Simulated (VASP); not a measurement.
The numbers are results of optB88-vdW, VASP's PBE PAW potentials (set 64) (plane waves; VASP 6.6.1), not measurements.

Input for VASP

### KPOINTS
```
Automatic mesh
0
Gamma
 9 9 9
```

File POSCAR:
```
EuO
1
    0.0000000000     2.4529982200     2.4529982200
    2.4529982200     0.0000000000     2.4529982200
    2.4529982200     2.4529982200     0.0000000000
Eu O
1 1
Direct
  0.0000000000   0.0000000000   0.0000000000
  0.5000000000   0.5000000000   0.5000000000
```

### INCAR
```
# general
SYSTEM   = EuO
PREC     = Accurate
ENCUT    = 520
LREAL    = .False.   # projection in real space or not
LASPH    = .True.

# electronic loop
EDIFF    = 1E-7
NELM     = 100   # most electronic steps
ALGO     = Normal   # blocked Davidson
LMAXMIX  = 6   # l cut-off of mixed one-centre charges

# smearing
ISMEAR   = 0
SIGMA    = 0.05   # width (eV)

# functional
GGA      = BO
LUSE_VDW = .True.
AGGAC    = 0.0
PARAM1   = 0.1833333333
PARAM2   = 0.22

# ions
ISIF     = 2   # forces and stress, cell fixed

# output
LWAVE    = .False.
LCHARG   = .False.
```

POTCAR, in this order: Eu_2 O (PBE.64 set). Program: vasp_std.

Question: What will the output report for the number of irreducible k-points (NKPTS), largest plane-wave count, number of space-group operations, FFT grid (NGX, NGY, NGZ)?

Answer: 
| Item | Result |
|---|---|
| number of irreducible k-points (NKPTS) | 35 |
| largest plane-wave count | 821 |
| number of space-group operations | 48 |
| FFT grid (NGX, NGY, NGZ) | 28 × 28 × 28 |

The compound is EuO in the rock salt structure. This cell is one point of a volume scan, at 0.97 of the reference volume. The 4f electrons are frozen in the core of the lanthanide potential, so 4f levels, which can set the real gap, and their magnetism are missing.
